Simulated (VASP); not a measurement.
Input of a VASP 6.6.1 run:

Contents of INCAR:

```
SYSTEM = RuCl2
PREC     = Accurate       ! precision mode
ENCUT    = 520            ! plane-wave cutoff, eV
EDIFF    = 1E-6           ! SCF threshold, eV
ISMEAR   = 0              ! smearing method
SIGMA    = 0.05           ! smearing width, eV
LREAL    = .FALSE.        ! projectors in reciprocal space
LASPH    = .TRUE.         ! aspherical terms in the spheres
NELM     = 80             ! most SCF steps
ALGO     = Normal         ! electronic algorithm
ISIF     = 2              ! what is computed and relaxed
LWAVE    = .FALSE.        ! write WAVECAR
LCHARG   = .TRUE.         ! write CHGCAR
ISPIN    = 2              ! spin polarisation
MAGMOM   = 1 0 0          ! initial moments
LORBIT   = 11             ! projections on sites
LMAXMIX  = 4              ! l up to which the mixer works
METAGGA  = R2SCAN         ! meta-GGA
LMIXTAU  = .TRUE.       
LELF     = .TRUE.         ! ELF
LVHAR    = .TRUE.
```

The input KPOINTS:

```
regular mesh
0
G
  6 6 4
  0 0 0
```

POSCAR

```
RuCl2
1.0
    3.1354005500     -1.9220629100      0.0000000000
    3.1354005500      1.9220629100      0.0000000000
   -0.0030868400      0.0000000000      4.4215722700
Ru Cl
1 2
Direct
    0.0000000000      0.0000000000      0.0000000000
    0.6879000000      0.6879000000      0.2889000000
    0.3121000000      0.3121000000      0.7111000000
```

Potentials or basis: VASP PAW PBE potentials, release 64 (Ru_pv, Cl).

The run is started by

```console
$ cat potpaw_PBE.64/Ru_pv/POTCAR potpaw_PBE.64/Cl/POTCAR > POTCAR
$ mpirun -np 1 vasp_std > vasp.out
```

**Question.** What does it give for the band gap on the k mesh?

**Answer.** 0.96 eV, indirect (least direct gap 1.00 eV).

**Question.** Estimate the net moment.

**Answer.** 0.00 μB per cell.

**Question.** Estimate the pressure.

**Answer.** -0.8 GPa.

**Question.** Estimate the largest force.

**Answer.** 2.550 eV/Å.

Forces on the atoms (eV/Å):
```
Ru   0.000  0.000  0.000
Cl  -1.390  0.000 -2.138
Cl   1.390  0.000  2.138
```

Caveat: the PAW data sets were made with another functional, which shifts forces and pressure a little. A k mesh can miss the band edges.

The r2SCAN single point behind this (3 atoms in its input) took 4.5 min on one MPI rank of Intel Xeon Platinum 8375C (Ice Lake). The host was shared, so the time is rough.
